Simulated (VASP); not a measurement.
Level: PBEsol GGA, VASP's PBE PAW potentials (set 64) (plane waves; VASP 6.6.1).

A VASP calculation is set up with these files.

File POSCAR:
```
TaCo3
1
    3.5397600000     0.0000000000     0.0000000000
    0.0000000000     3.5397600000     0.0000000000
    0.0000000000     0.0000000000     3.5397600000
Ta Co
1 3
Direct
  0.0000000000   0.0000000000   0.0000000000
  0.0000000000   0.5000000000   0.5000000000
  0.5000000000   0.0000000000   0.5000000000
  0.5000000000   0.5000000000   0.0000000000
```

**KPOINTS**
```
Regular mesh
0
gamma
9 9 9
0 0 0
```

**KPOINTS_OPT**
```
k-points along high-symmetry lines
10
Line-mode
Reciprocal
  0.000000   0.000000   0.000000 ! GAMMA
  0.000000   0.500000   0.000000 ! X

  0.000000   0.500000   0.000000 ! X
  0.500000   0.500000   0.000000 ! M

  0.500000   0.500000   0.000000 ! M
  0.000000   0.000000   0.000000 ! GAMMA

  0.000000   0.000000   0.000000 ! GAMMA
  0.500000   0.500000   0.500000 ! R

  0.500000   0.500000   0.500000 ! R
  0.000000   0.500000   0.000000 ! X

  0.500000   0.500000   0.500000 ! R
  0.500000   0.500000   0.000000 ! M
```

**INCAR**
```
ISPIN = 2
LASPH = .True.
LCHARG = .False.
SIGMA = 0.1
PREC = Accurate
LREAL = .False.   # projection in real space or not
LWAVE = .False.
ISIF = 2
GGA = PS
ALGO = Normal   # blocked Davidson
ISMEAR = -1   # Fermi-Dirac
EDIFF = 1E-6   # SCF stop (eV)
LORBIT = 11   # lm-projected
LMAXMIX = 6
ENCUT = 300   # plane-wave cut-off (eV)
SYSTEM = TaCo3
NELM = 100
```

POTCAR, in this order: Ta_pv Co (PBE.64 set). Program: vasp_std. The INCAR's line for the spin-polarised start is left out here.

Question: What will the output report for the number of irreducible k-points (NKPTS), largest plane-wave count, number of space-group operations, FFT grid (NGX, NGY, NGZ)?

Answer: 
```yaml
number of irreducible k-points (NKPTS): 35
largest_plane_wave_count: 533
number_of_space_group_operations: 48
FFT grid (NGX, NGY, NGZ): 20 × 20 × 20
```

The structure comes from a computed database's TaCo3 entry, with its cell rescaled, so the lattice constant isn't an equilibrium value; how it stands against other phases isn't given here. The cell was not relaxed at this level.
